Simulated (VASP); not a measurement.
# CoICl in VASP: relaxation of the atoms with PBE

Aim: the relaxation of the atoms of CoICl with PBE.

Program: VASP 6.6.1. These are calculated values, not measurements. Logs are shortened: lines on timing, memory, paths and dates and some standing lists are left out, and cuts for length are marked.

**1. Starting point**

The cell holds a slab with vacuum, 3 atoms: a = 3.585 Å, b = 3.585 Å, c = 18.479 Å, α = 90.00°, β = 90.00°, γ = 120.00°.

The cell was built by a generator and needn't be a form met in nature.

**2. Relaxation of the atoms, PBE, collinear spin, typed start**

File INCAR:

```
SYSTEM = CoICl
  PREC = Accurate
  ENCUT = 520
  EDIFF = 1E-7
  ISMEAR = -1
  SIGMA = 0.05
  LREAL = .False.
  LASPH = .True.
  NELM = 150
  ALGO = Normal
  ISIF = 2
  LWAVE = .False.
  LCHARG = .False.
  ISPIN = 2
  MAGMOM = 0 3 0
  LORBIT = 11
  LMAXMIX = 4
  GGA = PE
  IBRION = 2
  NSW = 80
  EDIFFG = -0.02
  KPAR = 4
```

File KPOINTS:

```
Automatic mesh
0
Gamma
  12 12 1
  0 0 0
```

File POSCAR:

```
CoICl
1.0
    3.5852010000      0.0000000000      0.0000000000
   -1.7926005000      3.1048751437      0.0000000000
    0.0000000000      0.0000000000     18.4793226439
I Co Cl
1 1 1
Direct
    0.6666666667      0.3333333333      0.4329163008
    0.0000000000      0.0000000000      0.5186821854
    0.3333333333      0.6666666667      0.5670836992
```

Potentials or basis: VASP PAW PBE potentials, release 64 (I, Co, Cl).

On the command line:

```sh
$ cat potpaw_PBE.64/I/POTCAR potpaw_PBE.64/Co/POTCAR potpaw_PBE.64/Cl/POTCAR > POTCAR
$ mpirun -np 4 vasp_std > vasp.out
```

OUTCAR:

```text
SYSTEM = CoICl
   PREC = Accurate
   ENCUT = 520
   EDIFF = 1E-7
   ISMEAR = -1
   LREAL = .False.
   LASPH = .True.
   NELM = 150
   ISIF = 2
   ISPIN = 2
   LORBIT = 11
   GGA = PE
   IBRION = 2
   NSW = 80
   EDIFFG = -0.02

 ion  position               nearest neighbor table
   1  0.667  0.333  0.433-   2 2.61   2 2.61   2 2.61
   2  0.000  0.000  0.519-   3 2.25   3 2.25   3 2.25   1 2.61   1 2.61   1 2.61
   3  0.333  0.667  0.567-   2 2.25   2 2.25   2 2.25

  LATTYP: Found a hexagonal cell.
 ALAT       =     3.5852010000
 C/A-ratio  =     5.1543337860

  Lattice vectors:

 A1 = (   3.5852010000,   0.0000000000,   0.0000000000)
 A2 = (  -1.7926005000,   3.1048751437,   0.0000000000)
 A3 = (   0.0000000000,   0.0000000000,  18.4793226439)

Analysis of symmetry for initial positions (statically):
=====================================================================
 Subroutine PRICEL returns:
 Original cell was already a primitive cell.

 Routine SETGRP: Setting up the symmetry group for a
 hexagonal supercell.

 Subroutine GETGRP returns: Found  6 space group operations
 (whereof  6 operations were pure point group operations)
 out of a pool of 24 trial point group operations.

The static configuration has the point symmetry C_3v.

Analysis of symmetry for dynamics (positions and initial velocities):
=====================================================================
 Subroutine PRICEL returns:
 Original cell was already a primitive cell.

 Routine SETGRP: Setting up the symmetry group for a
 hexagonal supercell.

 Subroutine GETGRP returns: Found  6 space group operations
 (whereof  6 operations were pure point group operations)
 out of a pool of 24 trial point group operations.

The dynamic configuration has the point symmetry C_3v.

Analysis of structural, dynamic, and magnetic symmetry:
=====================================================================
 Subroutine PRICEL returns:
 Original cell was already a primitive cell.

 Routine SETGRP: Setting up the symmetry group for a
 hexagonal supercell.

 Subroutine GETGRP returns: Found  6 space group operations
 (whereof  6 operations were pure point group operations)
 out of a pool of 24 trial point group operations.

The overall configuration has the point symmetry C_3v.

 Subroutine INISYM returns: Found  6 space group operations
 (whereof  6 operations are pure point group operations),
 and found     1 'primitive' translations

----------------------------------------------------------------------------------------

                                     Primitive cell

  volume of cell :     205.7045

  direct lattice vectors                    reciprocal lattice vectors
     3.585201000  0.000000000  0.000000000     0.278924389  0.161037071  0.000000000
    -1.792600500  3.104875144  0.000000000     0.000000000  0.322074143  0.000000000
     0.000000000  0.000000000 18.479322644     0.000000000  0.000000000  0.054114538

  length of vectors
     3.585201000  3.585201000 18.479322644     0.322074143  0.322074143  0.054114538

  position of ions in fractional coordinates (direct lattice)
     0.666666667  0.333333333  0.432916301
     0.000000000  0.000000000  0.518682185
     0.333333333  0.666666667  0.567083699

  ion indices of the primitive-cell ions
   primitive index   ion index
                 1           1
                 2           2
                 3           3

----------------------------------------------------------------------------------------

 KPOINTS: Automatic mesh

Automatic generation of k-mesh.
 Grid dimensions read from file:
 generate k-points for:   12   12    1

 Generating k-lattice:

  Cartesian coordinates                     Fractional coordinates (reciprocal lattice)
     0.023243699  0.013419756  0.000000000     0.083333333  0.000000000  0.000000000
     0.000000000  0.026839512  0.000000000     0.000000000  0.083333333  0.000000000
     0.000000000  0.000000000  0.054114538     0.000000000  0.000000000  1.000000000

  Length of vectors
     0.026839512  0.026839512  0.054114538

  Shift w.r.t. Gamma in fractional coordinates (k-lattice)
     0.000000000  0.000000000  0.000000000

 Subroutine IBZKPT returns following result:
 ===========================================

 Found     19 irreducible k-points:

 Following reciprocal coordinates:
            Coordinates               Weight
  0.000000  0.000000  0.000000      1.000000
  0.083333 -0.000000  0.000000      6.000000
  0.166667 -0.000000  0.000000      6.000000
  0.250000  0.000000  0.000000      6.000000
  0.333333 -0.000000  0.000000      6.000000
  0.416667 -0.000000  0.000000      6.000000
[... 11 lines left out ...]
  0.333333  0.250000  0.000000     12.000000
  0.333333  0.333333  0.000000      2.000000
   k-points           NKPTS =     19   k-points in BZ     NKDIM =     19   number of bands    NBANDS=     17
   number of dos      NEDOS =    301   number of ions     NIONS =      3
   total plane-waves  NPLWV = 109760
   dimension x,y,z NGX =    28 NGY =   28 NGZ =  140
   dimension x,y,z NGXF=    56 NGYF=   56 NGZF=  280
   ions per type =               1   1   1
   NGX,Y,Z   is equivalent  to a cutoff of  12.98, 12.98, 12.59 a.u.
   NGXF,Y,Z  is equivalent  to a cutoff of  25.97, 25.97, 25.19 a.u.
 SYSTEM =  CoICl
   PREC   = accura    normal or accurate (medium, high low for compatibility)
   ISTART =      0    job   : 0-new  1-cont  2-samecut
   ICHARG =      2    charge: 1-file 2-atom 10-const
   ISPIN  =      2    spin polarized calculation?
   LNONCOLLINEAR =      F non collinear calculations
   LSORBIT =      F    spin-orbit coupling
   LASPH  =      T    aspherical Exc in radial PAW
   ENCUT  =  520.0 eV  38.22 Ry    6.18 a.u.   6.67  6.67 34.36*2*pi/ulx,y,z
   NELM   =    150;   NELMIN=  2; NELMDL= -5     # of ELM steps
   EDIFF  = 0.1E-06   stopping-criterion for ELM
   LREAL  =      F    real-space projection
   EDIFFG = -.2E-01   stopping-criterion for IOM
   NSW    =     80    number of steps for IOM
   IBRION =      2    ionic relax: 0-MD 1-quasi-New 2-CG
   NFREE  =      1    steps in history (QN), initial steepest desc. (CG)
   ISIF   =      2    stress and relaxation
   ISYM   =      2    0-nonsym 1-usesym 2-fastsym
   POTIM  = 0.5000    time-step for ionic-motion
   TEBEG  =    0.0;   TEEND  =   0.0 temperature during run
   PSTRESS=    0.0 pullay stress
   NELECT =      23.0000    total number of electrons
   NUPDOWN=      -1.0000    fix difference up-down
   EMIN   =  10.00;   EMAX   =-10.00  energy-range for DOS
   EFERMI =   0.00;   METHOD = LEGACY
   ISMEAR =    -1;   SIGMA  =   0.05  broadening in eV -4-tet -1-fermi 0-gaus
   EFERMI_NEDOS =   21; number of points for ismear=-14 and -15
   IALGO  =     38    algorithm
   IMIX   =      4    mixing-type and parameters
     AMIX     =   0.40;   BMIX     =  1.00
     AMIX_MAG =   1.60;   BMIX_MAG =  1.00
  volume/ion in A,a.u.               =      68.57       462.72
  Fermi-wavevector in a.u.,A,eV,Ry     =   0.788684  1.490396  8.463123  0.622022
  Thomas-Fermi vector in A             =   1.893675
   LORBIT       =     11    0 simple, 1 ext, 2 COOP (PROOUT), +10 PAW based schemes
   GGA     = PE    functional components
   LHFCALC =     F    Hartree Fock is set to
   AEXX    =    0.0000 exact exchange contribution
   IVDW    =     0    specifies the selected vdW correction
   LEPSILON=     F    determine dielectric tensor
   LRPA    =     F    only Hartree local field effects (RPA)
 conjugate gradient relaxation of ions
 spin polarized calculation
  energy-cutoff  :      520.00
  volume of cell :      205.70
 maximum number of plane-waves:      5583
 NGX is ok and might be reduce to    28
   NGX = 13   NGY = 13   NGZ = 69

--------------------------------------- Ionic step        1  -------------------------------------------

 number of electron      22.9999994 magnetization       1.0272522

 Free energy of the ion-electron system (eV)
  ---------------------------------------------------
  ext. energy  EPLUGINS =         0.00000000
  ---------------------------------------------------
  free energy    TOTEN  =       -10.62387869 eV

  energy without entropy =      -10.61000555  energy(sigma->0) =      -10.61694212

------------------------ aborting loop because EDIFF is reached ----------------------------------------

  FORCE on cell =-STRESS in cart. coord.  units (eV):
  Direction    XX          YY          ZZ          XY          YZ          ZX
  --------------------------------------------------------------------------------------
  -------------------------------------------------------------------------------------
  Total        3.2834592      3.2834592      3.0510468      0.0000000      0.0000000      0.0000000
  in kB       25.5739914     25.5739914     23.7637924      0.0000000      0.0000000      0.0000000
  external PRESSURE =      24.9705917 kB  Pullay stress =       0.0000000 kB
[... 281 lines left out ...]
  energy  without entropy=      -10.9220817338  energy(sigma->0) =      -10.93214917

--------------------------------------- Ionic step        9  -------------------------------------------

 number of electron      22.9999998 magnetization       1.0040569

 Free energy of the ion-electron system (eV)
  ---------------------------------------------------
  ext. energy  EPLUGINS =         0.00000000
  ---------------------------------------------------
  free energy    TOTEN  =       -10.94226413 eV

  energy without entropy =      -10.92221030  energy(sigma->0) =      -10.93223722

 E-fermi :  -1.4436     XC(G=0):  -3.6719

 val. band max:       -1.4602893162   @ k =   0.2500   0.1667   0.0000
 cond. band min:      -1.4356602705   @ k =   0.4167  -0.0000   0.0000
 fundamental gap:      0.0246290457
 Fermi energy:        -1.4436406712

 spin component 1

 k-point     1 :       0.0000    0.0000    0.0000
  band No.  band energies     occupation
      1     -17.6553      1.00000
      2     -15.8988      1.00000
      3      -7.2283      1.00000
      4      -5.6312      1.00000
      5      -5.6312      1.00000
      6      -4.3030      1.00000
[... 9 lines left out ...]
     16       3.5791      0.00000
     17       3.9629      0.00000
[... 342 lines left out ...]
  band No.  band energies     occupation
      1     -16.9897      1.00000
      2     -14.5958      1.00000
      3      -7.3017      1.00000
      4      -6.9682      1.00000
      5      -6.6740      1.00000
      6      -5.7919      1.00000
[... 9 lines left out ...]
     16       5.8428      0.00000
     17       6.6465      0.00000
 Fermi energy:        -1.4436406712

 spin component 2

 k-point     1 :       0.0000    0.0000    0.0000
  band No.  band energies     occupation
      1     -17.6062      1.00000
      2     -15.9057      1.00000
      3      -7.1723      1.00000
      4      -5.2022      1.00000
      5      -5.2022      1.00000
      6      -4.2516      1.00000
[... 9 lines left out ...]
     16       3.5851      0.00000
     17       4.0082      0.00000
[... 388 lines left out ...]
  FREE ENERGIE OF THE ION-ELECTRON SYSTEM (eV)
  ---------------------------------------------------
  free  energy   TOTEN  =       -10.9422641344 eV

  energy  without entropy=      -10.9222102963  energy(sigma->0) =      -10.93223722

 reached required accuracy - stopping structural energy minimisation

 total charge

# of ion       s       p       d       tot
------------------------------------------
    1        1.520   2.732   0.059   4.311
    2        0.318   0.362   7.371   8.051
    3        1.601   3.480   0.000   5.081
--------------------------------------------------
tot          3.439   6.575   7.430  17.443

 magnetization (x)

# of ion       s       p       d       tot
------------------------------------------
    1        0.005  -0.044   0.008  -0.031
    2        0.006   0.004   0.941   0.951
    3        0.007   0.029   0.000   0.036
--------------------------------------------------
tot          0.017  -0.011   0.949   0.956
```

It took 5.1 min on 4 MPI ranks of Intel Xeon 6975P-C (Granite Rapids), shared host; peak memory 0.5 GiB.

Results:

* Free energy: -10.9423 eV
* Energy gained by relaxing: 106.1 meV/atom
* Ionic steps: 9
* Largest force after relaxing: 0.010 eV/Å
* Band gap on the k mesh: none (metal or under the smearing width)
* Net moment: 1.00 μB per cell
* Site moments: I -0.03; Co +0.95; Cl +0.04 μB
* Valence electrons inside the program's atomic spheres: I 4.31; Co 8.05; Cl 5.08

Forces in eV/Å, atoms in the order of the input:
```
I    0.000  0.000  0.003
Co   0.000  0.000  0.007
Cl   0.000  0.000 -0.010
```

Step by step:
```
step  energy change (eV)  largest force (eV/Å)  pressure (GPa)
   1              0.0000                2.1432            2.50
   2             -0.2461                0.9608            1.50
   3             -0.3163                0.1502            0.81
   4             -0.3165                0.1387            0.77
   5             -0.3164                0.1313            0.74
   6             -0.3178                0.0755            0.68
   7             -0.3183                0.0268            0.59
   8             -0.3183                0.0244            0.60
   9             -0.3184                0.0099            0.62
```

Final structure:
```
I Co Cl
1.0
     3.58520    0.00000    0.00000
    -1.79260    3.10488    0.00000
     0.00000    0.00000   18.47932
I Co Cl
1 1 1
Direct
  0.66667 0.33333 0.42824
  0.00000 0.00000 0.51206
  0.33333 0.66667 0.57838
```

Levels at points of the mesh, in eV from the Fermi level:
Spin up:
```
           k point  band 9  band 10  band 11  band 12  band 13  band 14  band 15  band 16
(0.00, 0.00, 0.00)   -1.35    -1.35    -1.01     0.68     0.68     3.48     4.52     5.02
(0.50, 0.00, 0.00)   -1.47    -1.06    -0.93     0.11     0.28     3.45     4.94     6.38
```
Spin down:
```csv
k point,band 8,band 9,band 10,band 11,band 12,band 13,band 14,band 15
"(0.00, 0.00, 0.00)",-1.37,-0.84,-0.84,-0.55,1.55,1.55,3.54,4.58
"(0.50, 0.00, 0.00)",-2.87,-0.96,-0.43,-0.40,1.31,1.35,3.63,4.99
```

Caveat: semilocal functionals often make such compounds metallic where correlation or magnetic order opens a gap, which also shifts bond lengths.
